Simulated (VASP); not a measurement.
Method: PBE GGA with spin-orbit coupling, VASP's PBE PAW potentials (set 64) (plane waves; VASP).

A VASP calculation is set up with these files.

### KPOINTS
```
Automatic mesh
0
Gamma
5 5 5
0 0 0
```

**INCAR**
```
# general
SYSTEM         =  ZnGeP2
PREC           =  Accurate
ENCUT          =  300
LREAL          =  .FALSE.
LASPH          =  .TRUE.

# electronic loop
EDIFF          =  1E-6
NELM           =  100
ALGO           =  Normal
LMAXMIX        =  4

# smearing
ISMEAR         =  -1
SIGMA          =  0.02

# functional
GGA            =  PE
GGA_COMPAT     =  .FALSE.

# spin
MAGMOM         =  0.0 0.0 0.0 0.0 0.0 0.0 0.0 0.0 0.0 0.0 0.0 0.0 0.0 0.0 0.0 0.0 0.0 0.0 0.0 0.0 0.0 0.0 0.0 0.0
LSORBIT        =  .TRUE.
LNONCOLLINEAR  =  .TRUE.

# ions
ISIF           =  2

# output
LWAVE          =  .FALSE.
LCHARG         =  .FALSE.
LORBIT         =  11
```

**POSCAR**
```
ZnGeP2
5.3282850
 -0.5072431373   0.5072431373   1.0000000000
  0.5072431373  -0.5072431373   1.0000000000
  0.5072431373   0.5072431373  -1.0000000000
Zn Ge P
2 2 4
direct
  0.7500000000   0.2500000000   0.5000000000
  0.0000000000   0.0000000000   0.0000000000
  0.2500000000   0.7500000000   0.5000000000
  0.5000000000   0.5000000000   0.0000000000
  0.1295600000   0.6250000000   0.0045600000
  0.3750000000   0.3795600000   0.5045600000
  0.6204400000   0.1250000000   0.9954400000
  0.8750000000   0.8704400000   0.4954400000
```

POTCAR, in this order: Zn Ge_d P (PBE.64 set). Program: vasp_ncl.

The run wrote:

OUTCAR:
```
 ion  position               nearest neighbor table
   1  0.750  0.250  0.500-   5 2.34   6 2.34   8 2.34   7 2.34
   2  0.000  0.000  0.000-   6 2.34   5 2.34   7 2.34   8 2.34
   3  0.250  0.750  0.500-   6 2.32   7 2.32   8 2.32   5 2.32
   4  0.500  0.500  0.000-   5 2.32   7 2.32   8 2.32   6 2.32
   5  0.130  0.625  0.005-   4 2.32   3 2.32   2 2.34   1 2.34
   6  0.375  0.380  0.505-   3 2.32   4 2.32   1 2.34   2 2.34
   7  0.620  0.125  0.995-   3 2.32   4 2.32   1 2.34   2 2.34
   8  0.875  0.870  0.495-   3 2.32   4 2.32   2 2.34   1 2.34
  LATTYP: Found a body centered tetragonal cell.
 ALAT       =     5.4054720000
 C/A-ratio  =     1.9714411618
 Subroutine PRICEL returns:
 Original cell was already a primitive cell.
 Subroutine GETGRP returns: Found  8 space group operations
The static configuration has the point symmetry S_4 .
 The point group associated with its full space group is D_2d.
The dynamic configuration has the point symmetry S_4 .
The overall configuration has the point symmetry S_4 .
 Subroutine INISYM returns: Found  8 space group operations
 Subroutine IBZKPT returns following result:
 Found     24 irreducible k-points:

 Following reciprocal coordinates:
            Coordinates               Weight
  0.000000  0.000000  0.000000      1.000000
  0.200000  0.000000  0.000000      8.000000
  0.400000  0.000000 -0.000000      8.000000
  0.200000  0.200000  0.000000      4.000000
 -0.200000 -0.200000  0.000000      4.000000
  0.400000  0.200000  0.000000      8.000000
 -0.400000 -0.200000  0.000000      8.000000
 -0.400000  0.200000  0.000000      8.000000
  0.400000 -0.200000 -0.000000      8.000000
 -0.200000  0.200000  0.000000      4.000000
  0.400000  0.400000  0.000000      4.000000
 -0.400000 -0.400000  0.000000      4.000000
 -0.400000  0.400000  0.000000      4.000000
  0.200000  0.200000  0.200000      4.000000
 -0.200000 -0.200000 -0.200000      4.000000
 -0.200000  0.200000  0.200000      4.000000
 -0.400000  0.400000  0.200000      8.000000
 -0.200000  0.400000  0.200000      8.000000
 -0.400000 -0.400000  0.200000      4.000000
  0.400000  0.400000 -0.200000      4.000000
 -0.200000 -0.400000  0.200000      8.000000
 -0.200000 -0.200000  0.200000      2.000000
 -0.400000  0.400000  0.400000      4.000000
 -0.400000 -0.400000  0.400000      2.000000
   k-points           NKPTS =     24   k-points in BZ     NKDIM =     24   number of bands    NBANDS=     86
   number of dos      NEDOS =    301   number of ions     NIONS =      8
   total plane-waves  NPLWV =  64000
   dimension x,y,z NGX =    40 NGY =   40 NGZ =   40
   dimension x,y,z NGXF=    80 NGYF=   80 NGZF=   80
   ions per type =               2   2   4
   PREC   = accura    normal or accurate (medium, high low for compatibility)
   ISTART =      0    job   : 0-new  1-cont  2-samecut
   ICHARG =      2    charge: 1-file 2-atom 10-const
   ISPIN  =      1    spin polarized calculation?
   LNONCOLLINEAR =      T non collinear calculations
   LSORBIT =      T    spin-orbit coupling
   INIWAV =      1    electr: 0-lowe 1-rand  2-diag
   ENCUT  =  300.0 eV  22.05 Ry    4.70 a.u.   9.26  9.26  9.26*2*pi/ulx,y,z
   NELM   =    100;   NELMIN=  2; NELMDL= -5     # of ELM steps
   EDIFF  = 0.1E-05   stopping-criterion for ELM
   LREAL  =      F    real-space projection
   NLSPLINE    = F    spline interpolate recip. space projectors
   LMAXMIX     =    4 max onsite mixed and CHGCAR
   VOSKOWN=      0    Vosko Wilk Nusair interpolation
   EDIFFG = 0.1E-04   stopping-criterion for IOM
   NSW    =      0    number of steps for IOM
   NBLOCK =      1;   KBLOCK =      1    inner block; outer block
   IBRION =     -1    ionic relax: 0-MD 1-quasi-New 2-CG
   NFREE  =      0    steps in history (QN), initial steepest desc. (CG)
   ISIF   =      2    stress and relaxation
...
```

**OSZICAR**
```
       N       E                     dE             d eps       ncg     rms          rms(c)
DAV:   1     0.700918082413E+03    0.70092E+03   -0.22423E+04  5034   0.226E+03
DAV:   2     0.102436001978E+03   -0.59848E+03   -0.57238E+03  4128   0.717E+02
DAV:   3    -0.257272599721E+02   -0.12816E+03   -0.12326E+03  4548   0.195E+02
DAV:   4    -0.353591955528E+02   -0.96319E+01   -0.95184E+01  4808   0.621E+01
DAV:   5    -0.356702595761E+02   -0.31106E+00   -0.30970E+00  4832   0.113E+01    0.114E+01
DAV:   6    -0.344981127079E+02    0.11721E+01   -0.32185E+00  5618   0.353E+01    0.778E+00
DAV:   7    -0.344767436005E+02    0.21369E-01   -0.27776E+00  5072   0.811E+00    0.339E+00
DAV:   8    -0.344644577608E+02    0.12286E-01   -0.91704E-02  4706   0.208E+00    0.153E+00
DAV:   9    -0.344617372276E+02    0.27205E-02   -0.33174E-02  5360   0.141E+00    0.331E-01
DAV:  10    -0.344618757105E+02   -0.13848E-03   -0.32041E-03  4844   0.591E-01    0.161E-01
DAV:  11    -0.344619848934E+02   -0.10918E-03   -0.48593E-04  5512   0.173E-01    0.978E-02
DAV:  12    -0.344621747099E+02   -0.18982E-03   -0.27789E-04  4446   0.161E-01    0.372E-02
DAV:  13    -0.344622113843E+02   -0.36674E-04   -0.12325E-04  4792   0.151E-01    0.973E-03
DAV:  14    -0.344622141188E+02   -0.27345E-05   -0.25465E-05  4238   0.441E-02    0.543E-03
DAV:  15    -0.344622154920E+02   -0.13732E-05   -0.35990E-06  3880   0.146E-02    0.149E-03
DAV:  16    -0.344622157242E+02   -0.23221E-06   -0.10835E-06  3040   0.632E-03
   1 F= -.34462216E+02 E0= -.34462216E+02  d E =-.288595E-10  mag=     0.0000     0.0000    -0.0000
```

**OUTCAR**
```
------------------------ aborting loop because EDIFF is reached ----------------------------------------
  FORCE on cell =-STRESS in cart. coord.  units (eV):
  Direction    XX          YY          ZZ          XY          YZ          ZX
  --------------------------------------------------------------------------------------
  Total        3.7810782      3.7810782      3.6812707      0.0000000      0.0000000      0.0000000
  in kB       38.9109246     38.9109246     37.8838100      0.0000000      0.0000000      0.0000000
  external PRESSURE =      38.5685531 kB  Pullay stress =       0.0000000 kB
  volume of cell :      155.69
      direct lattice vectors                 reciprocal lattice vectors
    -2.702736000  2.702736000  5.328285000     0.000000000  0.184997721  0.093838824
     2.702736000 -2.702736000  5.328285000     0.184997721  0.000000000  0.093838824
     2.702736000  2.702736000 -5.328285000     0.184997721  0.184997721  0.000000000
  FREE ENERGIE OF THE ION-ELECTRON SYSTEM (eV)
  ---------------------------------------------------
  free  energy   TOTEN  =       -34.4622157242 eV

  energy  without entropy=      -34.4622157242  energy(sigma->0) =      -34.46221572

 total charge

# of ion       s       p       d       tot
------------------------------------------
    1        0.586   0.581   9.740  10.907
    2        0.586   0.581   9.740  10.907
    3        1.099   1.260  10.095  12.454
    4        1.099   1.260  10.095  12.454
    5        1.031   1.512   0.000   2.543
    6        1.031   1.512   0.000   2.543
    7        1.031   1.512   0.000   2.543
    8        1.031   1.512   0.000   2.543
--------------------------------------------------
tot          7.495   9.730  39.671  56.896

 magnetization (x)

# of ion       s       p       d       tot
------------------------------------------
    1        0.000   0.000  -0.000   0.000
    2        0.000   0.000  -0.000  -0.000
    3        0.000  -0.000   0.000   0.000
    4        0.000   0.000   0.000   0.000
    5        0.000  -0.000   0.000  -0.000
    6        0.000   0.000   0.000   0.000
    7       -0.000   0.000   0.000   0.000
    8       -0.000  -0.000   0.000  -0.000
--------------------------------------------------
tot          0.000   0.000  -0.000   0.000

 magnetization (y)

# of ion       s       p       d       tot
------------------------------------------
    1        0.000   0.000   0.000   0.000
    2        0.000   0.000   0.000   0.000
    3        0.000  -0.000  -0.000  -0.000
    4        0.000   0.000  -0.000  -0.000
    5       -0.000  -0.000   0.000  -0.000
    6       -0.000   0.000   0.000  -0.000
    7        0.000   0.000   0.000   0.000
    8        0.000  -0.000   0.000  -0.000
--------------------------------------------------
tot          0.000  -0.000   0.000   0.000

 magnetization (z)

# of ion       s       p       d       tot
------------------------------------------
    1        0.000   0.000  -0.000  -0.000
    2       -0.000  -0.000   0.000   0.000
    3        0.000   0.000  -0.000   0.000
    4       -0.000  -0.000   0.000  -0.000
    5       -0.000   0.000   0.000   0.000
    6        0.000  -0.000   0.000  -0.000
    7        0.000  -0.000   0.000  -0.000
    8        0.000   0.000   0.000   0.000
--------------------------------------------------
tot          0.000   0.000  -0.000   0.000

 Ion:    1  E_soc:     -0.0092675

 Ion:    2  E_soc:     -0.0092675

 Ion:    3  E_soc:     -0.0166326

 Ion:    4  E_soc:     -0.0166326

 Ion:    5  E_soc:     -0.0009201

 Ion:    6  E_soc:     -0.0009201

 Ion:    7  E_soc:     -0.0009201

 Ion:    8  E_soc:     -0.0009201
```
(Selected blocks of OUTCAR.)

At this cut-off the stress carries a Pulay error, which pulls relaxed volumes low.

The structure is a computed database's ZnGeP2 entry (chalcopyrite) with its cell scaled on purpose; how that phase stands against other phases isn't given here. The cell was not relaxed at this level: it is held compressed, which is why the pressure is large and positive. The run is one of a series of settings (GGA_COMPAT = .FALSE., LNONCOLLINEAR = .TRUE., LSORBIT = .TRUE., MAGMOM = 0.0 0.0 0.0 0.0 0.0 0.0 0.0 0.0 0.0 0.0 0.0 0.0 0.0 0.0 0.0 0.0 0.0 0.0 0.0 0.0 0.0 0.0 0.0 0.0, program vasp_ncl against the base run), some of them coarse on purpose.
